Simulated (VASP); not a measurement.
# CoPd₃: energy at fixed spin moment

CoPd₃, Pm-3m (no. 221), 4 atoms in the cell. PBEsol, fixed spin moment; PAW potentials Pd, Co (PBE set).

Volume against the source cell: 1.

## Input

INCAR.step1:
```
SYSTEM = CoPd3
ALGO = Normal
EDIFF = 1E-7
ENCUT = 450
GGA = PS
ISIF = 2
ISMEAR = 1
ISPIN = 2
LASPH = .TRUE.
LCHARG = .FALSE.
LMAXMIX = 4
LORBIT = 11
LREAL = .FALSE.
LWAVE = .FALSE.
MAGMOM = 0 0 0 0
NELM = 200
NUPDOWN = 0.0
PREC = Accurate
SIGMA = 0.1
```

INCAR.step2, as INCAR.step1 but for:
```
- MAGMOM = 0 0 0 0
- NUPDOWN = 0.0
+ MAGMOM = 0.1788 0.1788 0.1788 0.1788
+ NUPDOWN = 0.72
```

INCAR.step3 to INCAR.step9 change the same tags again: MAGMOM = 0.3575 0.3575 0.3575 0.3575, 0.5363 0.5363 0.5363 0.5363, 0.715 0.715 0.715 0.715, 0.8938 0.8938 0.8938 0.8938, 1.0725 1.0725 1.0725 1.0725, 1.2513 1.2513 1.2513 1.2513, 1.43 1.43 1.43 1.43; NUPDOWN = 1.43, 2.15, 2.86, 3.58, 4.29, 5.01, 5.72.

INCAR.step10, as INCAR.step9 but for:
```
- NUPDOWN = 5.72
```

KPOINTS:
```
k-points
0
Gamma
  11 11 11
```

POSCAR:
```
CoPd3
1.0
    3.8503748500      0.0000000000      0.0000000000
    0.0000000000      3.8503748500      0.0000000000
    0.0000000000      0.0000000000      3.8503748500
Pd Co
3 1
Direct
    0.5000000000      0.5000000000      0.0000000000
    0.5000000000      0.0000000000      0.5000000000
    0.0000000000      0.5000000000      0.5000000000
    0.0000000000      0.0000000000      0.0000000000
```

Commands (each step's output is kept before the next begins):
```
cat potpaw_PBE.64/Pd/POTCAR potpaw_PBE.64/Co/POTCAR > POTCAR
cp INCAR.step1 INCAR
mpirun -np 4 vasp_std > vasp.out
rm WAVECAR CHG
cp INCAR.step2 INCAR
mpirun -np 4 vasp_std > vasp.out
rm WAVECAR CHG
cp INCAR.step3 INCAR
mpirun -np 4 vasp_std > vasp.out
rm WAVECAR CHG
cp INCAR.step4 INCAR
mpirun -np 4 vasp_std > vasp.out
rm WAVECAR CHG
cp INCAR.step5 INCAR
mpirun -np 4 vasp_std > vasp.out
rm WAVECAR CHG
cp INCAR.step6 INCAR
mpirun -np 4 vasp_std > vasp.out
rm WAVECAR CHG
cp INCAR.step7 INCAR
mpirun -np 4 vasp_std > vasp.out
rm WAVECAR CHG
cp INCAR.step8 INCAR
mpirun -np 4 vasp_std > vasp.out
rm WAVECAR CHG
cp INCAR.step9 INCAR
mpirun -np 4 vasp_std > vasp.out
rm WAVECAR CHG
cp INCAR.step10 INCAR
mpirun -np 4 vasp_std > vasp.out
```

## Result

- Moment at the minimum, by a parabola in the squared moment through the lowest point and its neighbours (muB per cell): 3.06
- Energy there by the same parabola, against the smallest moment (meV/atom): -131.9
- Moment left free (muB per cell): 3.04
- Energy at the first moment above zero (meV/atom): -33.9

Energy at fixed total moment:

| Moment (muB per cell) | Energy (meV/atom) | Pressure (GPa) |
|---|---|---|
| 0.00 | 0.0 | -10.7 |
| 0.72 | -33.9 | -9.0 |
| 1.43 | -82.6 | -8.1 |
| 2.15 | -114.9 | -8.0 |
| 2.86 | -130.9 | -7.8 |
| 3.58 | -122.6 | -7.2 |
| 4.29 | -54.6 | -6.0 |
| 5.01 | 80.7 | -4.3 |
| 5.72 | 290.4 | -1.9 |

Limits: Only the total moment is fixed, so points can lie on different arrangements of the site moments.

VASP 6.6.1 took 531 s on 4 cores (Intel Xeon Platinum 8259CL @ 2.50GHz (Skylake/Cascade Lake)), a shared host.
